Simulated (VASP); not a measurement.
Calculation: PBEsol GGA, VASP's PBE PAW potentials (set 64) (plane waves; VASP).

The input files of a VASP run:

File KPOINTS:
```
Regular mesh
0
G
 8 8 8
0 0 0
```

**POSCAR**
```
EuN
1
    0.0000000000     2.5070000000     2.5070000000
    2.5070000000     0.0000000000     2.5070000000
    2.5070000000     2.5070000000     0.0000000000
Eu N
1 1
Direct
  0.0000000000   0.0000000000   0.0000000000
  0.5000000000   0.5000000000   0.5000000000
```

INCAR:
```
SYSTEM = EuN
PREC = Accurate; ENCUT = 520; LREAL = .FALSE.
LASPH = .TRUE.
EDIFF = 1E-6; NELM = 100; ALGO = Normal
LMAXMIX = 6
ISMEAR = 0; SIGMA = 0.05
GGA = PS
IBRION = 2; NSW = 60; ISIF = 3
EDIFFG = -0.01
LWAVE = .FALSE.; LCHARG = .FALSE.
```

POTCAR, in this order: Eu_2 N (PBE.64 set). Program: vasp_std.

The 4f electrons are frozen in the core of the lanthanide potential, so 4f levels, which can set the real gap, and their magnetism are missing.

Q: Estimate the energy per atom (σ→0), volume per atom, band gap (on the k-mesh).

A: 
```json
{
  "energy per atom (σ→0)": "-5.958 eV/atom",
  "band gap (on the k-mesh)": "none (metal, semimetal or under 0.01 eV)",
  "volume_per_atom": "15.70 Å³/atom"
}
```

### OSZICAR
```
...
   2 F= -.11917879E+02 E0= -.11916346E+02  d E =-.106666E-03
       N       E                     dE             d eps       ncg     rms          rms(c)
DAV:   1    -0.119179894612E+02   -0.11078E-03   -0.21890E-03   864   0.553E-01    0.891E-02
DAV:   2    -0.119179141122E+02    0.75349E-04   -0.21010E-04   684   0.113E-01    0.308E-02
DAV:   3    -0.119178983494E+02    0.15763E-04   -0.23164E-05   906   0.792E-02    0.177E-02
DAV:   4    -0.119178940075E+02    0.43419E-05   -0.99225E-06   930   0.454E-02    0.111E-02
DAV:   5    -0.119178935485E+02    0.45894E-06   -0.55321E-07   440   0.781E-03
   3 F= -.11917894E+02 E0= -.11916371E+02  d E =-.121633E-03
```

The structure comes from a measured EuN entry (Fm-3m) of the Crystallography Open Database, whose conditions weren't checked. This run relaxes it. Symmetry was kept, so distortions that lower it aren't found. The Eu_2 potential holds europium divalent, while in real EuN it is trivalent. This leaves the nitrogen 2p shell one electron short, so the energy, volume and metallic bands belong to the wrong valence state and don't describe real EuN. The electron count is odd and the run is not spin-polarised, which forces a metal.
